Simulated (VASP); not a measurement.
```
CELL_PARAMETERS angstrom
      3.27445     0.00000     0.00000
     -1.63722     2.83575     0.00000
      0.00000     0.00000    22.19300
ATOMIC_POSITIONS crystal
  W  0.66667 0.33333 0.65475
  W  0.33333 0.66667 0.34525
  Se 0.33333 0.66667 0.72964
  Se 0.66667 0.33333 0.27036
  Se 0.66667 0.33333 0.42015
  Se 0.33333 0.66667 0.57985
```

These are PBE GGA, VASP's PBE PAW potentials (set 64) (plane waves; VASP) values and carry that method's errors. Run with 300 eV cut-off, 9×9×1 Γ-centred mesh, first-order Methfessel-Paxton smearing of 0.20 eV, potentials W_sv Se.

At this cut-off the stress carries a Pulay error, which pulls relaxed volumes low. The cell holds a wide vacuum, so values per volume refer to the whole cell.

Q: Give the force on each atom (eV/Å).

A: 
| atom | Fx | Fy | Fz |
|---|---|---|---|
| W1 | 0.000 | 0.000 | 0.023 |
| W2 | 0.000 | 0.000 | -0.023 |
| Se3 | 0.000 | 0.000 | 0.647 |
| Se4 | 0.000 | 0.000 | -0.647 |
| Se5 | 0.000 | 0.000 | 0.624 |
| Se6 | 0.000 | 0.000 | -0.624 |

Q: Give the stress tensor in GPa (positive for a compressed cell).

A: 
```
3.10  0.00  0.00
0.00  3.10  0.00
0.00  0.00  3.36
```
The pressure is its mean diagonal, 3.19 GPa.

The cell is a sheet with vacuum, built from a database entry that may be metastable or hypothetical.
